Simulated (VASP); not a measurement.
# ZnWO4 (F-43m) in VASP: single point with HSE06

Aim: the single point of ZnWO4 with HSE06.

All numbers are computed with VASP 6.6.1; they aren't measurements. Logs are shortened: lines on timing, memory, paths and dates and some standing lists are left out, and cuts for length are marked.

## Step 1: The cell of the first run

It takes space group F-43m (No. 216, cubic). Conventional cell: a = 8.596 Å, b = 8.596 Å, c = 8.596 Å, α = 90.00°, β = 90.00°, γ = 90.00°. Zn (site symmetry -43m) has 4 O at 1.94 Å within 2.6 Å. W (site symmetry -43m) has 4 O at 1.78 Å within 2.4 Å. O (site symmetry 3m) has 1 W at 1.78 Å and 1 Zn at 1.94 Å within 2.4 Å.

## Step 2: Single point, HSE06

Input file POSCAR:

```
ZnWO4
1.0
    0.0000000000      4.2977840095      4.2977840095
    4.2977840095      0.0000000000      4.2977840095
    4.2977840095      4.2977840095      0.0000000000
Zn W O
1 1 4
Direct
    0.7500000000      0.7500000000      0.7500000000
    0.0000000000      0.0000000000      0.0000000000
    0.3592851776      0.8802382741      0.8802382741
    0.8802382741      0.8802382741      0.8802382741
    0.8802382741      0.8802382741      0.3592851776
    0.8802382741      0.3592851776      0.8802382741
```

Input file INCAR.step1:

```
PREC     = Accurate       # precision mode
ENCUT    = 520            # plane-wave cutoff, eV
EDIFF    = 1E-5           # SCF threshold, eV
ISMEAR   = 0              # smearing method
SIGMA    = 0.02           # smearing width, eV
LREAL    = False          # projectors in reciprocal space
LASPH    = True           # aspherical terms in the spheres
NELM     = 60             # most SCF steps
ALGO     = Normal         # electronic algorithm
ISIF     = 2              # what is computed and relaxed
LWAVE    = True           # write WAVECAR
LCHARG   = False          # write CHGCAR
GGA      = PE             # functional
NBANDS   = 34             # bands
KPAR     = 2
```

Input file INCAR.step2:

```
PREC     = Accurate       # precision mode
ENCUT    = 520            # plane-wave cutoff, eV
EDIFF    = 1E-6           # SCF threshold, eV
ISMEAR   = 0              # smearing method
SIGMA    = 0.02           # smearing width, eV
LREAL    = False          # projectors in reciprocal space
LASPH    = True           # aspherical terms in the spheres
NELM     = 60             # most SCF steps
ALGO     = Normal         # electronic algorithm
ISIF     = 2              # what is computed and relaxed
LWAVE    = False          # write WAVECAR
LCHARG   = False          # write CHGCAR
GGA      = PE             # functional
LHFCALC  = True           # exact exchange
HFSCREEN = 0.2079         # screening, 1/A
PRECFOCK = Fast         
ISTART   = 1            
NBANDS   = 34             # bands
KPAR     = 2
```

Input file KPOINTS:

```
regular mesh
0
Gamma
  4 4 4
```

Potentials or basis: VASP PAW PBE potentials, release 64 (Zn, W_sv, O).

Command:

```console
cat potpaw_PBE.64/Zn/POTCAR potpaw_PBE.64/W_sv/POTCAR potpaw_PBE.64/O/POTCAR > POTCAR
cp INCAR.step1 INCAR
mpirun -np 2 vasp_std > vasp.out
cp INCAR.step2 INCAR
mpirun -np 2 vasp_std > vasp.out
```

OUTCAR:

```text
PREC = Accurate
   ENCUT = 520
   EDIFF = 1E-6
   ISMEAR = 0
   LREAL = False
   LASPH = True
   NELM = 60
   ISIF = 2
   GGA = PE
   LHFCALC = True
   HFSCREEN = 0.2079
   PRECFOCK = Fast
   ISTART = 1

 ion  position               nearest neighbor table
   1  0.750  0.750  0.750-   4 1.94   3 1.94   5 1.94   6 1.94
   2  0.000  0.000  0.000-   3 1.78   5 1.78   6 1.78   4 1.78
   3  0.359  0.880  0.880-   2 1.78   1 1.94
   4  0.880  0.880  0.880-   2 1.78   1 1.94
   5  0.880  0.880  0.359-   2 1.78   1 1.94
   6  0.880  0.359  0.880-   2 1.78   1 1.94

  LATTYP: Found a face centered cubic cell.
 ALAT       =     8.5955680190

  Lattice vectors:

 A1 = (   0.0000000000,   4.2977840095,   4.2977840095)
 A2 = (   4.2977840095,   0.0000000000,   4.2977840095)
 A3 = (   4.2977840095,   4.2977840095,   0.0000000000)

Analysis of symmetry for initial positions (statically):
=====================================================================
 Subroutine PRICEL returns:
 Original cell was already a primitive cell.

 Routine SETGRP: Setting up the symmetry group for a
 face centered cubic supercell.

 Subroutine GETGRP returns: Found 24 space group operations
 (whereof 24 operations were pure point group operations)
 out of a pool of 48 trial point group operations.

The static configuration has the point symmetry T_d .

Analysis of symmetry for dynamics (positions and initial velocities):
=====================================================================
 Subroutine PRICEL returns:
 Original cell was already a primitive cell.

 Routine SETGRP: Setting up the symmetry group for a
 face centered cubic supercell.

 Subroutine GETGRP returns: Found 24 space group operations
 (whereof 24 operations were pure point group operations)
 out of a pool of 48 trial point group operations.

The dynamic configuration has the point symmetry T_d .

 Subroutine INISYM returns: Found 24 space group operations
 (whereof 24 operations are pure point group operations),
 and found     1 'primitive' translations

----------------------------------------------------------------------------------------

                                     Primitive cell

  volume of cell :     158.7683

  direct lattice vectors                    reciprocal lattice vectors
     0.000000000  4.297784009  4.297784009    -0.116339025  0.116339025  0.116339025
     4.297784009  0.000000000  4.297784009     0.116339025 -0.116339025  0.116339025
     4.297784009  4.297784009  0.000000000     0.116339025  0.116339025 -0.116339025

  length of vectors
     6.077984434  6.077984434  6.077984434     0.201505102  0.201505102  0.201505102

  position of ions in fractional coordinates (direct lattice)
     0.750000000  0.750000000  0.750000000
     0.000000000  0.000000000  0.000000000
     0.359285178  0.880238274  0.880238274
     0.880238274  0.880238274  0.880238274
     0.880238274  0.880238274  0.359285178
     0.880238274  0.359285178  0.880238274

  ion indices of the primitive-cell ions
   primitive index   ion index
                 1           1
                 2           2
                 3           3
                 4           4
                 5           5
                 6           6

----------------------------------------------------------------------------------------

 KPOINTS: regular mesh

Automatic generation of k-mesh.
 Grid dimensions read from file:
 generate k-points for:    4    4    4

 Generating k-lattice:

  Cartesian coordinates                     Fractional coordinates (reciprocal lattice)
    -0.029084756  0.029084756  0.029084756     0.250000000  0.000000000  0.000000000
     0.029084756 -0.029084756  0.029084756     0.000000000  0.250000000  0.000000000
     0.029084756  0.029084756 -0.029084756     0.000000000  0.000000000  0.250000000

  Length of vectors
     0.050376275  0.050376275  0.050376275

  Shift w.r.t. Gamma in fractional coordinates (k-lattice)
     0.000000000  0.000000000  0.000000000

 Subroutine IBZKPT returns following result:
 ===========================================

 Found      8 irreducible k-points:

 Following reciprocal coordinates:
            Coordinates               Weight
  0.000000  0.000000  0.000000      1.000000
  0.250000  0.000000  0.000000      8.000000
  0.500000  0.000000  0.000000      4.000000
  0.250000  0.250000  0.000000      6.000000
  0.500000  0.250000  0.000000     24.000000
 -0.250000  0.250000  0.000000     12.000000
  0.500000  0.500000  0.000000      3.000000
 -0.250000  0.500000  0.250000      6.000000
   k-points           NKPTS =      8   k-points in BZ     NKDIM =     64   number of bands    NBANDS=     34
   number of dos      NEDOS =    301   number of ions     NIONS =      6
   total plane-waves  NPLWV = 110592
   dimension x,y,z NGX =    48 NGY =   48 NGZ =   48
   dimension x,y,z NGXF=    96 NGYF=   96 NGZF=   96
   ions per type =               1   1   4
   NGX,Y,Z   is equivalent  to a cutoff of  13.13, 13.13, 13.13 a.u.
   NGXF,Y,Z  is equivalent  to a cutoff of  26.26, 26.26, 26.26 a.u.
 SYSTEM =  unknown system
   PREC   = accura    normal or accurate (medium, high low for compatibility)
   ISTART =      1    job   : 0-new  1-cont  2-samecut
   ICHARG =      0    charge: 1-file 2-atom 10-const
   ISPIN  =      1    spin polarized calculation?
   LNONCOLLINEAR =      F non collinear calculations
   LSORBIT =      F    spin-orbit coupling
   LASPH  =      T    aspherical Exc in radial PAW
   ENCUT  =  520.0 eV  38.22 Ry    6.18 a.u.  11.30 11.30 11.30*2*pi/ulx,y,z
   NELM   =     60;   NELMIN=  2; NELMDL=  0     # of ELM steps
   EDIFF  = 0.1E-05   stopping-criterion for ELM
   LREAL  =      F    real-space projection
   EDIFFG = 0.1E-04   stopping-criterion for IOM
   NSW    =      0    number of steps for IOM
   IBRION =     -1    ionic relax: 0-MD 1-quasi-New 2-CG
   NFREE  =      0    steps in history (QN), initial steepest desc. (CG)
   ISIF   =      2    stress and relaxation
   ISYM   =      3    0-nonsym 1-usesym 2-fastsym
   POTIM  = 0.5000    time-step for ionic-motion
   TEBEG  =    0.0;   TEEND  =   0.0 temperature during run
   PSTRESS=    0.0 pullay stress
   NELECT =      50.0000    total number of electrons
   NUPDOWN=      -1.0000    fix difference up-down
   EMIN   =  10.00;   EMAX   =-10.00  energy-range for DOS
   EFERMI =   0.00;   METHOD = LEGACY
   ISMEAR =     0;   SIGMA  =   0.02  broadening in eV -4-tet -1-fermi 0-gaus
   EFERMI_NEDOS =   21; number of points for ismear=-14 and -15
   IALGO  =     38    algorithm
   IMIX   =      1    mixing-type and parameters
     AMIX     =   0.40;   BMIX     =  1.00
     AMIX_MAG =   1.60;   BMIX_MAG =  1.00
  volume/ion in A,a.u.               =      26.46       178.57
  Fermi-wavevector in a.u.,A,eV,Ry     =   1.113808  2.104792 16.878949  1.240568
  Thomas-Fermi vector in A             =   2.250396
   LORBIT       =      0    0 simple, 1 ext, 2 COOP (PROOUT), +10 PAW based schemes
   GGA     = PE    functional components
   LHFCALC =     T    Hartree Fock is set to
   PRECFOCK=fast      Normal, Fast or Accurate (Low or Medium for compatibility)
   ENCUT4O =  -1.0   cutoff for four orbital integrals eV
   NKREDX  =     1    reduce k-point grid by
   NKREDY  =     1    reduce k-point grid by
   NKREDZ  =     1    reduce k-point grid by
   AEXX    =    0.2500 exact exchange contribution
   HFSCREEN=    0.2079 screening length (either q_TF or 0.3 A-1)
   HFSCREENC=   0.2079 screening length for correlation (either q_TF or 0.3 A-1)
   ENCUTFOCK=  -1.0 apply spherical cutoff to Coloumb kernel
   IVDW    =     0    specifies the selected vdW correction
   LEPSILON=     F    determine dielectric tensor
   LRPA    =     F    only Hartree local field effects (RPA)
 non-spin polarized calculation
 Gauss-broadening in eV      SIGMA  =   0.02
  energy-cutoff  :      520.00
  volume of cell :      158.77
 maximum number of plane-waves:      4314
 NGX is ok and might be reduce to    48
  NGX = 28; NGY = 28; NGZ = 28

 number of electron      50.0000020 magnetization

 Free energy of the ion-electron system (eV)
  ---------------------------------------------------
  ext. energy  EPLUGINS =         0.00000000
  ---------------------------------------------------
  free energy    TOTEN  =       -56.01910168 eV

  energy without entropy =      -56.01910168  energy(sigma->0) =      -56.01910168

 E-fermi :  -4.5884     XC(G=0):  -5.3383

 val. band max:       -4.6972551538   @ k =   0.5000   0.0000   0.0000
 cond. band min:       1.9030216006   @ k =   0.0000   0.0000   0.0000
 fundamental gap:      6.6002767544
 Fermi energy:        -4.5884142500

 k-point     1 :       0.0000    0.0000    0.0000
  band No.  band energies     occupation
      1     -81.3623      2.00000
      2     -44.3022      2.00000
      3     -44.3022      2.00000
      4     -44.3022      2.00000
      5     -22.7031      2.00000
      6     -21.9280      2.00000
[... 26 lines left out ...]
     33       7.6817      0.00000
     34       7.6821      0.00000

 k-point     2 :       0.2500    0.0000    0.0000
  band No.  band energies     occupation
      1     -81.3623      2.00000
      2     -44.3022      2.00000
      3     -44.3022      2.00000
      4     -44.3022      2.00000
      5     -22.6473      2.00000
      6     -21.9898      2.00000
[... 26 lines left out ...]
     33       6.8874      0.00000
     34       7.7250      0.00000

 k-point     3 :       0.5000    0.0000    0.0000
  band No.  band energies     occupation
      1     -81.3623      2.00000
      2     -44.3023      2.00000
      3     -44.3023      2.00000
      4     -44.3023      2.00000
      5     -22.5785      2.00000
      6     -22.0647      2.00000
[... 26 lines left out ...]
     33       6.6566      0.00000
     34       7.7887      0.00000
[... 112 lines left out ...]
 k-point     7 :       0.5000    0.5000    0.0000
  band No.  band energies     occupation
      1     -81.3623      2.00000
      2     -44.3024      2.00000
      3     -44.3024      2.00000
      4     -44.3023      2.00000
      5     -22.5179      2.00000
      6     -22.1303      2.00000
[... 26 lines left out ...]
     33       6.5003      0.00000
     34       6.7660      0.00000

 k-point     8 :      -0.2500    0.5000    0.2500
  band No.  band energies     occupation
      1     -81.3623      2.00000
      2     -44.3024      2.00000
      3     -44.3024      2.00000
      4     -44.3023      2.00000
      5     -22.5179      2.00000
      6     -22.1304      2.00000
[... 26 lines left out ...]
     33       5.2763      0.00000
     34       5.4765      0.00000

------------------------ aborting loop because EDIFF is reached ----------------------------------------

  FORCE on cell =-STRESS in cart. coord.  units (eV):
  Direction    XX          YY          ZZ          XY          YZ          ZX
  --------------------------------------------------------------------------------------
  -------------------------------------------------------------------------------------
  Total       -1.8415860     -1.8415860     -1.8415860      0.0000000      0.0000000     -0.0000000
  in kB      -18.5839841    -18.5839841    -18.5839841      0.0000000      0.0000000     -0.0000000
  external PRESSURE =     -18.5839841 kB  Pullay stress =       0.0000000 kB

 VOLUME and BASIS-vectors are now :
 -----------------------------------------------------------------------------
  energy-cutoff  :      520.00
  volume of cell :      158.77
      direct lattice vectors                 reciprocal lattice vectors
     0.000000000  4.297784009  4.297784009    -0.116339025  0.116339025  0.116339025
     4.297784009  0.000000000  4.297784009     0.116339025 -0.116339025  0.116339025
     4.297784009  4.297784009  0.000000000     0.116339025  0.116339025 -0.116339025

 POSITION                                       TOTAL-FORCE (eV/Angst)
 -----------------------------------------------------------------------------------
      6.44668      6.44668      6.44668         0.000000      0.000000      0.000000
      0.00000      0.00000      0.00000         0.000000      0.000000      0.000000
      7.56615      5.32720      5.32720         0.371877     -0.371877     -0.371877
      7.56615      7.56615      7.56615         0.371877      0.371877      0.371877
      5.32720      5.32720      7.56615        -0.371877     -0.371877      0.371877
      5.32720      7.56615      5.32720        -0.371877      0.371877     -0.371877
 -----------------------------------------------------------------------------------
    total drift:                               -0.000016     -0.000129     -0.000038

  FREE ENERGIE OF THE ION-ELECTRON SYSTEM (eV)
  ---------------------------------------------------
  free  energy   TOTEN  =       -56.0191016757 eV

  energy  without entropy=      -56.0191016757  energy(sigma->0) =      -56.01910168
```

It took 57 min on 2 MPI ranks of Intel Xeon Platinum 8259CL at 2.50GHz (Skylake/Cascade Lake), shared host; peak memory 0.47 GiB.

Results:

```yaml
Free_energy: -56.0191 eV
Pressure: -1.9 GPa
Largest_force: 0.644 eV/Å
Band_gap_on_the_k_mesh: 6.60 eV
```

Forces on the atoms (eV/Å):
```
Zn   0.000  0.000  0.000
W    0.000  0.000  0.000
O    0.372 -0.372 -0.372
O    0.372  0.372  0.372
O   -0.372 -0.372  0.372
O   -0.372  0.372 -0.372
```

Levels at points of the mesh, in eV from the valence-band top:
```tsv
k point	band 22	band 23	band 24	band 25	band 26	band 27	band 28	band 29
(0.00, 0.00, 0.00)	-1.47	0.00	0.00	0.00	6.60	7.00	7.00	9.00
(0.50, 0.00, 0.00)	-0.62	-0.09	-0.09	0.00	7.01	7.01	7.33	8.58
(0.50, 0.50, 0.00)	-0.54	-0.10	-0.07	-0.07	6.66	7.28	7.56	8.54
```

Caveat: the PAW data sets were made with another functional, which shifts forces and pressure a little; spin-orbit coupling is left out, which moves the levels of the heavy elements. A k mesh can miss the band edges.
